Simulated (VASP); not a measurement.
# A VASP 6.6.1 single-point calculation on CaTlCl$_{3}$

INCAR

```
GGA = PE
IBRION = -1
ENCUT = 520
LREAL = .FALSE.
ISIF = 2
LWAVE = .FALSE.
LASPH = .TRUE.
NSW = 0
ISMEAR = -1
SIGMA = 0.02
EDIFF = 1E-7
NELM = 120
LCHARG = .FALSE.
NBANDS = 30
NELMIN = 4
PREC = Accurate
```

KPOINTS

```
KPOINTS created by Atomic Simulation Environment
0
Gamma
6 6 6
0 0 0
```

POSCAR

```
Tl Ca Cl
 1.0000000000000000
     5.1750413321000002    0.0000000000000000    0.0000000000000000
     0.0000000000000000    5.1750413321000002    0.0000000000000000
     0.0000000000000000    0.0000000000000000    5.1750413321000002
 Tl  Ca  Cl
   1   1   3
Cartesian
  0.0000000000000000  0.0000000000000000  0.0000000000000000
  2.5875206660500001  2.5875206660500001  2.5875206660500001
  2.5875206660500001  2.5875206660500001  0.0000000000000000
  2.5875206660500001  0.0000000000000000  2.5875206660500001
  0.0000000000000000  2.5875206660500001  2.5875206660500001
```

The recommended PBE PAW datasets give the neutral cell 44 valence electrons.

Command

```
mpirun -np 1 vasp_std
```

Q: Predict the outcome of this run.

A: It converged. Results: gap between bands v and c on the k mesh 4.08 eV; least direct gap on the k mesh 4.34 eV; pressure 4.2 GPa. Band v is the last that the valence electrons fill when counted band by band, and c is the next.

OSZICAR

```
N       E                     dE             d eps       ncg     rms          rms(c)
DAV:   1     0.347473989028E+03    0.34747E+03   -0.21354E+04  1200   0.133E+03
DAV:   2     0.566458796994E+01   -0.34181E+03   -0.33280E+03  1524   0.321E+02
DAV:   3    -0.186997628255E+02   -0.24364E+02   -0.24225E+02  1670   0.792E+01
DAV:   4    -0.197110816228E+02   -0.10113E+01   -0.10095E+01  2014   0.125E+01
DAV:   5    -0.197315830658E+02   -0.20501E-01   -0.20500E-01  1646   0.138E+00    0.533E+00
DAV:   6    -0.188322601703E+02    0.89932E+00   -0.12787E+00  1386   0.476E+00    0.365E+00
DAV:   7    -0.185888463864E+02    0.24341E+00   -0.78929E-01  1446   0.386E+00    0.193E+00
DAV:   8    -0.185753529328E+02    0.13493E-01   -0.14441E-01  1440   0.187E+00    0.334E-01
DAV:   9    -0.185763493764E+02   -0.99644E-03   -0.12954E-02  1488   0.543E-01    0.172E-01
DAV:  10    -0.185772107192E+02   -0.86134E-03   -0.20427E-03  1462   0.282E-01    0.110E-01
DAV:  11    -0.185772362644E+02   -0.25545E-04   -0.33569E-04  1514   0.761E-02    0.252E-02
DAV:  12    -0.185772568398E+02   -0.20575E-04   -0.55597E-05  1372   0.352E-02    0.618E-03
DAV:  13    -0.185772591916E+02   -0.23517E-05   -0.53297E-06  1796   0.104E-02    0.228E-03
DAV:  14    -0.185772597166E+02   -0.52500E-06   -0.58042E-07  1280   0.328E-03    0.147E-03
DAV:  15    -0.185772596377E+02    0.78865E-07   -0.15041E-07  1218   0.195E-03
   1 F= -.18577260E+02 E0= -.18577260E+02  d E =-.125382E-11
```

On sound settings PBE gives a gap of 4.08 eV on its mesh and a pressure of 4.2 GPa for the intended cell.

The VASP run behind this (5 atoms in its input) took 79 s on one MPI rank of Intel Xeon Platinum 8488C. The host was shared with other jobs.
